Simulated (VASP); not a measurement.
Method: PBE GGA, VASP's PBE PAW potentials (set 64) (plane waves; VASP).

Input for VASP

**INCAR**
```
! general
SYSTEM  = Cu31Ti
PREC    = Normal
ENCUT   = 400
LREAL   = Auto
LASPH   = .TRUE.
ISYM    = 0

! electronic loop
EDIFF   = 1E-5
NELM    = 100
NELMIN  = 4
ALGO    = Fast
LMAXMIX = 4

! smearing
ISMEAR  = 1
SIGMA   = 0.1

! functional
GGA     = PE

! ions
IBRION  = 2
NSW     = 60
ISIF    = 2
EDIFFG  = -0.03

! output
LWAVE   = .FALSE.
LCHARG  = .FALSE.
```

**KPOINTS**
```
Automatic mesh
0
Gamma
3 3 3
0 0 0
```

File POSCAR:
```
Cu31Ti
1
    7.2630069020    -0.0000000000     0.0000000000
   -0.0000000000     7.2630069020    -0.0000000000
    0.0000000000     0.0000000000     7.2630069020
Cu Ti
31 1
Direct
  0.5000000000   0.0000000000   0.0000000000
  0.7500000000   0.2500000000   0.0000000000
  0.7500000000   0.0000000000   0.2500000000
  0.0000000000   0.0000000000   0.0000000000
  0.2500000000   0.2500000000   0.0000000000
  0.5000000000   0.5000000000   0.0000000000
  0.7500000000   0.7500000000   0.0000000000
  0.2500000000   0.0000000000   0.2500000000
  0.5042020000   0.2565130000   0.2476870000
  0.7497010000   0.4955530000   0.2555750000
  0.5000000000   0.0000000000   0.5000000000
  0.7513240000   0.2436300000   0.5044960000
  0.7500000000   0.0000000000   0.7500000000
  0.0000000000   0.5000000000   0.0000000000
  0.2500000000   0.7500000000   0.0000000000
  0.0000000000   0.2500000000   0.2500000000
  0.2528240000   0.4936110000   0.2524890000
  0.4988780000   0.7555800000   0.2561660000
  0.0000000000   0.0000000000   0.5000000000
  0.2512090000   0.2476640000   0.4996570000
  0.7550290000   0.7477290000   0.5026420000
  0.2500000000   0.0000000000   0.7500000000
  0.5013510000   0.2560940000   0.7564470000
  0.7547130000   0.5058940000   0.7511660000
  0.0000000000   0.7500000000   0.2500000000
  0.0000000000   0.5000000000   0.5000000000
  0.2497960000   0.7475570000   0.4949790000
  0.0000000000   0.2500000000   0.7500000000
  0.2475970000   0.4945380000   0.7461230000
  0.5022810000   0.7457500000   0.7447620000
  0.0000000000   0.7500000000   0.7500000000
  0.4992130000   0.5031860000   0.5017950000
```

POTCAR, in this order: Cu Ti (PBE.64 set). Program: vasp_std.

What VASP printed:

**OUTCAR**
```
 ion  position               nearest neighbor table
   1  0.500  0.000  0.000-  23 2.57   3 2.57   5 2.57   7 2.57   8 2.57  13 2.57  15 2.57  22 2.57
                             2 2.57  18 2.57   9 2.59  30 2.62
   2  0.750  0.250  0.000-  23 2.53   9 2.53   4 2.57   6 2.57   1 2.57  13 2.57  14 2.57  16 2.57
                             3 2.57  28 2.57  10 2.57  24 2.59
   3  0.750  0.000  0.250-  18 2.55  12 2.56   4 2.57   7 2.57  11 2.57   1 2.57  16 2.57   2 2.57
                            19 2.57  25 2.57   9 2.58  21 2.59
   4  0.000  0.000  0.000-   2 2.57   3 2.57   5 2.57   7 2.57   8 2.57  13 2.57  15 2.57  16 2.57
                            22 2.57  25 2.57  28 2.57  31 2.57
   5  0.250  0.250  0.000-  23 2.54  17 2.55  29 2.56   8 2.57  14 2.57  16 2.57   1 2.57  22 2.57
                             4 2.57  28 2.57   6 2.57   9 2.58
   6  0.500  0.500  0.000-  23 2.50   9 2.52  17 2.57   2 2.57  15 2.57   5 2.57   7 2.57  30 2.57
                            24 2.59  10 2.60  29 2.60  18 2.63
   7  0.750  0.750  0.000-  24 2.53   3 2.57   4 2.57   6 2.57  13 2.57  14 2.57   1 2.57  25 2.57
                            31 2.57  30 2.58  18 2.61  10 2.62
   8  0.250  0.000  0.250-  18 2.53  20 2.55  27 2.55  11 2.57  15 2.57  16 2.57   1 2.57  19 2.57
                             4 2.57  25 2.57   5 2.57   9 2.62
   9  0.504  0.257  0.248-  10 2.49  17 2.51   6 2.52   2 2.53  32 2.57   5 2.58   3 2.58   1 2.59
                            12 2.59  20 2.59  11 2.61   8 2.62
  10  0.750  0.496  0.256-   9 2.49  26 2.54  16 2.55  32 2.55  21 2.56  12 2.57   2 2.57  25 2.59
                             6 2.60  14 2.60   7 2.62  18 2.62
  11  0.500  0.000  0.500-  18 2.51  12 2.54  20 2.55  30 2.56   8 2.57   3 2.57  22 2.57  13 2.57
                            27 2.58  21 2.61   9 2.61  23 2.63
  12  0.751  0.244  0.504-  13 2.51  19 2.53  28 2.54  11 2.54   3 2.56  10 2.57  23 2.58  16 2.58
                             9 2.59  26 2.59  24 2.62  32 2.63
  13  0.750  0.000  0.750-  12 2.51  21 2.57   4 2.57   7 2.57  11 2.57   1 2.57  19 2.57   2 2.57
                            28 2.57  31 2.57  30 2.58  23 2.59
  14  0.000  0.500  0.000-  24 2.54   5 2.57   7 2.57  15 2.57  16 2.57   2 2.57  25 2.57  28 2.57
                            31 2.57  29 2.58  17 2.60  10 2.60
  15  0.250  0.750  0.000-   1 2.57   4 2.57   6 2.57   8 2.57  14 2.57  22 2.57  25 2.57  31 2.57
                            18 2.59  30 2.61  17 2.61  29 2.62
  16  0.000  0.250  0.250-  10 2.55  17 2.55   4 2.57   5 2.57   8 2.57   2 2.57  14 2.57   3 2.57
                            19 2.57  26 2.57  20 2.57  12 2.58
  17  0.253  0.494  0.252-   9 2.51  20 2.53  32 2.55   5 2.55  16 2.55  27 2.55   6 2.57  26 2.57
                            14 2.60  18 2.61  15 2.61  25 2.62
  18  0.499  0.756  0.256-  27 2.51  11 2.51   8 2.53   3 2.55  32 2.56   1 2.57  21 2.58  15 2.59
                             7 2.61  17 2.61  10 2.62   6 2.63
  19  0.000  0.000  0.500-  12 2.53  21 2.55  20 2.56  13 2.57  16 2.57   8 2.57   3 2.57  22 2.57
                            25 2.57  28 2.57  31 2.57  27 2.58
  20  0.251  0.248  0.500-  17 2.53  29 2.53  11 2.55   8 2.55  22 2.56  19 2.56  16 2.57  28 2.58
...
```

**OSZICAR**
```
...
DAV:   5    -0.153040077891E+03   -0.11264E+01   -0.11204E+01  6449   0.188E+01    0.463E+01
RMM:   6    -0.136685556677E+03    0.16355E+02   -0.31588E+02  5815   0.105E+02    0.257E+01
RMM:   7    -0.125838996475E+03    0.10847E+02   -0.74033E+01  5801   0.533E+01    0.156E+01
RMM:   8    -0.123958151876E+03    0.18808E+01   -0.31217E+00  5904   0.575E+00    0.614E+00
RMM:   9    -0.123126368068E+03    0.83178E+00   -0.11670E+00  5885   0.483E+00    0.259E+00
RMM:  10    -0.123054707914E+03    0.71660E-01   -0.46556E-01  6039   0.264E+00    0.106E+00
RMM:  11    -0.123048243650E+03    0.64643E-02   -0.16283E-01  6410   0.106E+00    0.557E-01
RMM:  12    -0.123061439365E+03   -0.13196E-01   -0.40211E-02  5797   0.104E+00    0.898E-01
RMM:  13    -0.123047118823E+03    0.14321E-01   -0.18206E-02  6623   0.446E-01    0.389E-01
RMM:  14    -0.123045834071E+03    0.12848E-02   -0.44101E-03  5969   0.248E-01    0.224E-01
RMM:  15    -0.123045493129E+03    0.34094E-03   -0.23528E-03  6330   0.169E-01    0.132E-01
RMM:  16    -0.123045325522E+03    0.16761E-03   -0.10566E-03  5990   0.123E-01    0.415E-02
RMM:  17    -0.123045356437E+03   -0.30915E-04   -0.52534E-04  6221   0.668E-02    0.370E-02
RMM:  18    -0.123045347194E+03    0.92428E-05   -0.85263E-05  5070   0.418E-02
   1 F= -.12304535E+03 E0= -.12305019E+03  d E =-.123045E+03
       N       E                     dE             d eps       ncg     rms          rms(c)
DAV:   1    -0.123087353177E+03   -0.41997E-01   -0.38847E+01  6176   0.148E+01    0.670E-01
RMM:   2    -0.123180213684E+03   -0.92861E-01   -0.57109E-01  5818   0.384E+00    0.193E+00
RMM:   3    -0.123161441004E+03    0.18773E-01   -0.30201E-01  8043   0.181E+00    0.512E-01
RMM:   4    -0.123160193662E+03    0.12473E-02   -0.14956E-02  6623   0.420E-01    0.402E-01
RMM:   5    -0.123158837516E+03    0.13561E-02   -0.28056E-03  5988   0.236E-01    0.310E-01
RMM:   6    -0.123157645150E+03    0.11924E-02   -0.51639E-03  6015   0.351E-01    0.158E-01
RMM:   7    -0.123157421048E+03    0.22410E-03   -0.22086E-03  6031   0.229E-01    0.455E-02
RMM:   8    -0.123157429790E+03   -0.87413E-05   -0.70038E-04  7734   0.835E-02    0.329E-02
RMM:   9    -0.123157405801E+03    0.23989E-04   -0.34921E-05  3837   0.216E-02    0.194E-02
RMM:  10    -0.123157408951E+03   -0.31498E-05   -0.17425E-04  6244   0.352E-02    0.180E-02
RMM:  11    -0.123157395245E+03    0.13706E-04   -0.26780E-05  3887   0.180E-02    0.582E-03
RMM:  12    -0.123157396735E+03   -0.14908E-05   -0.10346E-05  3373   0.124E-02
   2 F= -.12315740E+03 E0= -.12316302E+03  d E =-.112050E+00
       N       E                     dE             d eps       ncg     rms          rms(c)
DAV:   1    -0.123131310593E+03    0.26085E-01   -0.34132E+01  6056   0.138E+01    0.603E-01
RMM:   2    -0.123207778377E+03   -0.76468E-01   -0.49272E-01  5826   0.359E+00    0.167E+00
RMM:   3    -0.123195981923E+03    0.11796E-01   -0.26116E-01  8004   0.169E+00    0.461E-01
RMM:   4    -0.123195003870E+03    0.97805E-03   -0.13758E-02  6629   0.402E-01    0.362E-01
RMM:   5    -0.123193885344E+03    0.11185E-02   -0.24719E-03  5996   0.219E-01    0.285E-01
RMM:   6    -0.123192815827E+03    0.10695E-02   -0.45204E-03  6078   0.326E-01    0.145E-01
RMM:   7    -0.123192630977E+03    0.18485E-03   -0.18770E-03  6068   0.209E-01    0.443E-02
RMM:   8    -0.123192627285E+03    0.36920E-05   -0.56276E-04  7621   0.760E-02    0.301E-02
RMM:   9    -0.123192607044E+03    0.20241E-04   -0.33939E-05  3928   0.211E-02    0.170E-02
RMM:  10    -0.123192610729E+03   -0.36854E-05   -0.14137E-04  5992   0.320E-02    0.164E-02
RMM:  11    -0.123192599463E+03    0.11266E-04   -0.18295E-05  3607   0.157E-02    0.494E-03
RMM:  12    -0.123192600679E+03   -0.12154E-05   -0.73598E-06  3333   0.112E-02
   3 F= -.12319260E+03 E0= -.12319903E+03  d E =-.147253E+00
       N       E                     dE             d eps       ncg     rms          rms(c)
DAV:   1    -0.123195944338E+03   -0.33449E-02   -0.50958E+00  6018   0.534E+00    0.177E-01
RMM:   2    -0.123202249153E+03   -0.63048E-02   -0.62861E-02  5838   0.138E+00    0.223E-01
RMM:   3    -0.123204688536E+03   -0.24394E-02   -0.31429E-02  7064   0.607E-01    0.134E-01
RMM:   4    -0.123204842260E+03   -0.15372E-03   -0.45423E-03  7478   0.221E-01    0.118E-01
RMM:   5    -0.123204719970E+03    0.12229E-03   -0.15175E-04  5831   0.519E-02    0.974E-02
RMM:   6    -0.123204544410E+03    0.17556E-03   -0.69707E-04  7411   0.103E-01    0.595E-02
RMM:   7    -0.123204515152E+03    0.29258E-04   -0.21429E-04  5796   0.751E-02    0.290E-02
RMM:   8    -0.123204497670E+03    0.17482E-04   -0.53028E-05  4837   0.286E-02    0.112E-02
RMM:   9    -0.123204495245E+03    0.24251E-05   -0.14761E-05  3339   0.127E-02
   4 F= -.12320450E+03 E0= -.12321086E+03  d E =-.118946E-01
       N       E                     dE             d eps       ncg     rms          rms(c)
DAV:   1    -0.123200521880E+03    0.39758E-02   -0.44122E+00  5978   0.497E+00    0.164E-01
RMM:   2    -0.123205916965E+03   -0.53951E-02   -0.54192E-02  5839   0.128E+00    0.199E-01
RMM:   3    -0.123208064987E+03   -0.21480E-02   -0.26993E-02  7021   0.563E-01    0.124E-01
RMM:   4    -0.123208199362E+03   -0.13437E-03   -0.39714E-03  7500   0.208E-01    0.109E-01
RMM:   5    -0.123208094986E+03    0.10438E-03   -0.12939E-04  5802   0.480E-02    0.903E-02
RMM:   6    -0.123207944895E+03    0.15009E-03   -0.61684E-04  7410   0.958E-02    0.556E-02
RMM:   7    -0.123207919358E+03    0.25537E-04   -0.18565E-04  5796   0.700E-02    0.271E-02
RMM:   8    -0.123207903531E+03    0.15827E-04   -0.46616E-05  4407   0.264E-02    0.102E-02
RMM:   9    -0.123207901508E+03    0.20231E-05   -0.12182E-05  3336   0.127E-02
   5 F= -.12320790E+03 E0= -.12321422E+03  d E =-.153008E-01
       N       E                     dE             d eps       ncg     rms          rms(c)
DAV:   1    -0.123207913498E+03   -0.99671E-05   -0.19803E+00  6149   0.333E+00    0.948E-02
RMM:   2    -0.123210183862E+03   -0.22704E-02   -0.22330E-02  5827   0.827E-01    0.138E-01
RMM:   3    -0.123211176229E+03   -0.99237E-03   -0.12550E-02  7967   0.376E-01    0.820E-02
RMM:   4    -0.123211155332E+03    0.20897E-04   -0.62908E-04  7479   0.713E-02    0.760E-02
RMM:   5    -0.123211115016E+03    0.40316E-04   -0.31488E-05  3935   0.261E-02    0.678E-02
RMM:   6    -0.123210995945E+03    0.11907E-03   -0.30905E-04  8175   0.603E-02    0.263E-02
RMM:   7    -0.123210991224E+03    0.47205E-05   -0.37264E-05  4060   0.322E-02
   6 F= -.12321099E+03 E0= -.12321719E+03  d E =-.308972E-02
       N       E                     dE             d eps       ncg     rms          rms(c)
DAV:   1    -0.123207631037E+03    0.33649E-02   -0.28468E+00  6085   0.399E+00    0.117E-01
RMM:   2    -0.123210952084E+03   -0.33210E-02   -0.32388E-02  5826   0.994E-01    0.172E-01
RMM:   3    -0.123212379302E+03   -0.14272E-02   -0.18319E-02  8011   0.454E-01    0.958E-02
RMM:   4    -0.123212346605E+03    0.32697E-04   -0.88568E-04  7878   0.847E-02    0.879E-02
RMM:   5    -0.123212294467E+03    0.52137E-04   -0.37898E-05  3797   0.274E-02    0.789E-02
RMM:   6    -0.123212133879E+03    0.16059E-03   -0.37393E-04  8209   0.695E-02    0.329E-02
RMM:   7    -0.123212124688E+03    0.91911E-05   -0.65384E-05  5683   0.422E-02
   7 F= -.12321212E+03 E0= -.12321819E+03  d E =-.422318E-02
       N       E                     dE             d eps       ncg     rms          rms(c)
DAV:   1    -0.123211759707E+03    0.37417E-03   -0.67339E-01  6135   0.194E+00    0.546E-02
RMM:   2    -0.123212523740E+03   -0.76403E-03   -0.76744E-03  5822   0.485E-01    0.580E-02
RMM:   3    -0.123212904231E+03   -0.38049E-03   -0.41899E-03  7494   0.218E-01    0.445E-02
RMM:   4    -0.123212907437E+03   -0.32054E-05   -0.33524E-04  6414   0.565E-02    0.387E-02
RMM:   5    -0.123212897706E+03    0.97309E-05   -0.23357E-05  3329   0.241E-02
   8 F= -.12321290E+03 E0= -.12321903E+03  d E =-.773018E-03
```

**OUTCAR**
```
------------------------ aborting loop because EDIFF is reached ----------------------------------------
  FORCE on cell =-STRESS in cart. coord.  units (eV):
  Direction    XX          YY          ZZ          XY          YZ          ZX
  --------------------------------------------------------------------------------------
  Total        3.5607849      3.5572749      3.5516991     -0.0087689     -0.0063279      0.0118891
  in kB       14.8904202     14.8757422     14.8524252     -0.0366697     -0.0264617      0.0497178
  external PRESSURE =      14.8728625 kB  Pullay stress =       0.0000000 kB
  volume of cell :      383.13
      direct lattice vectors                 reciprocal lattice vectors
     7.263006902  0.000000000  0.000000000     0.137684022  0.000000000  0.000000000
     0.000000000  7.263006902  0.000000000     0.000000000  0.137684022  0.000000000
     0.000000000  0.000000000  7.263006902     0.000000000  0.000000000  0.137684022
 POSITION                                       TOTAL-FORCE (eV/Angst)
 -----------------------------------------------------------------------------------
      3.63591      7.26010      0.00372        -0.002608      0.005832     -0.003966
      5.45808      1.80881      0.00234        -0.000416     -0.001239      0.004105
      5.45764      7.26149      1.81230        -0.000486      0.002625      0.002600
      0.00433      7.26122      0.00317        -0.002386     -0.000718     -0.001144
      1.81261      1.80938      0.00327         0.004829     -0.006886     -0.003837
      3.63596      3.62991      0.00309        -0.002235      0.005586      0.001517
      5.45759      5.45247      0.00322        -0.001180     -0.002419     -0.000080
      1.81384      7.26137      1.81150        -0.000356      0.001387      0.005379
      3.63507      1.79543      1.80063         0.008274      0.007248      0.000879
      5.46835      3.63134      1.80017         0.003969     -0.010251      0.008089
      3.63581      7.26219      3.63494        -0.001968     -0.001324      0.000903
      5.46827      1.79754      3.63576         0.004151     -0.007018     -0.003102
      5.45729      7.26000      5.45819        -0.001048      0.000998     -0.006247
      0.00489      3.62956      0.00297        -0.003681      0.002378      0.002678
      1.81368      5.45273      0.00397         0.000357     -0.006204     -0.000936
      0.00378      1.80664      1.81243        -0.004141      0.006214      0.003433
      1.80271      3.62946      1.80183        -0.000876      0.001535     -0.001040
      3.63540      5.46243      1.80219        -0.000936      0.003909      0.001033
      0.00465      7.26099      3.63459        -0.002061      0.002430     -0.000583
      1.80312      1.79774      3.63432        -0.002890     -0.007192      0.003531
      5.46816      5.46371      3.63427         0.003904     -0.000159      0.002429
      1.81348      7.26188      5.45720         0.003237     -0.000552     -0.002966
      3.63577      1.79652      5.46922        -0.002021      0.004745     -0.000041
      5.46916      3.63172      5.46750         0.002619     -0.005242      0.003380
      0.00484      5.45308      1.81275        -0.001843     -0.006271     -0.002256
      0.00363      3.62943      3.63433         0.001974     -0.002580     -0.000372
      1.80269      5.46322      3.63431        -0.000532     -0.001593     -0.003492
      0.00427      1.80567      5.45693        -0.000438      0.012809     -0.002846
      1.80270      3.63160      5.46855        -0.004239     -0.012619     -0.006871
      3.63369      5.46294      5.46753         0.008011      0.000981     -0.001595
      0.00444      5.45185      5.45611         0.000234      0.004037      0.003004
      3.63585      3.62905      3.63437        -0.005219      0.009556     -0.001589
 -----------------------------------------------------------------------------------
    total drift:                               -0.059118      0.026404     -0.045966
  FREE ENERGIE OF THE ION-ELECTRON SYSTEM (eV)
  ---------------------------------------------------
  free  energy   TOTEN  =      -123.2128977060 eV

  energy  without entropy=     -123.2312879022  energy(sigma->0) =     -123.21902777

 reached required accuracy - stopping structural energy minimisation
```
(Selected blocks of OUTCAR.)

**CONTCAR**
```
Cu31Ti
   1.00000000000000
     7.2630069019999999    0.0000000000000000    0.0000000000000000
     0.0000000000000000    7.2630069019999999    0.0000000000000000
     0.0000000000000000    0.0000000000000000    7.2630069019999999
  Cu              Ti
    31     1
Direct
     0.5006070101455752    0.9995997460712250    0.0005116096548079
     0.7514897309944515    0.2490443058805773    0.0003215428216257
     0.7514292624298279    0.9997905846727947    0.2495243414952716
     0.0005964387040168    0.9997535481277344    0.0004365533256604
     0.2495678273321161    0.2491226702116223    0.0004504513646703
     0.5006140157116797    0.4997803143095984    0.0004257189554262
     0.7514228676467959    0.7507180233985611    0.0004433120195590
     0.2497372624464183    0.9997743759036780    0.2494141677316894
     0.5004917404499939    0.2472024218627544    0.2479173405137697
     0.7529045509074096    0.4999772774360109    0.2478547412555755
     0.5005936109922922    0.9998876410715787    0.5004725470984769
     0.7528932059661905    0.2474924657629927    0.5005864029270340
     0.7513821292059063    0.9995863635350055    0.7515054598470816
     0.0006730567112230    0.4997322116448290    0.0004091086715568
     0.2497144559890601    0.7507542554994503    0.0005461467831739
     0.0005207053545762    0.2487450139607497    0.2495422145556514
     0.2482042138914101    0.4997188792749864    0.2480825294480427
     0.5005367013198047    0.7520889239430972    0.2481328471372478
     0.0006402425073721    0.9997226082668565    0.5004248240489604
     0.2482602352240576    0.2475206967548821    0.5003875342141102
     0.7528783449630759    0.7522655920237581    0.5003803518729528
     0.2496872270926722    0.9998444394182646    0.7513689723129235
     0.5005868948733956    0.2473525350789102    0.7530247115304037
     0.7530156631065900    0.5000302449829059    0.7527876273859874
     0.0006662946715805    0.7508013283405386    0.2495867472582990
     0.0004997912661020    0.4997145584556983    0.5003891193044897
     0.2482022714635134    0.7521984271058113    0.5003857992094043
     0.0005879121787837    0.2486119784014768    0.7513324301400861
     0.2482027125426002    0.5000129063294123    0.7529324580193815
     0.5003017181372200    0.7521594010101502    0.7527915660721236
     0.0006116762655278    0.7506327938893393    0.7512194769446047
     0.5005982295087551    0.4996624673747497    0.5003953460799533
```

The cell is a supercell with a defect, built from Cu (fcc): Ti_Cu. The run is not spin-polarised, so no state with unpaired spins was tried.
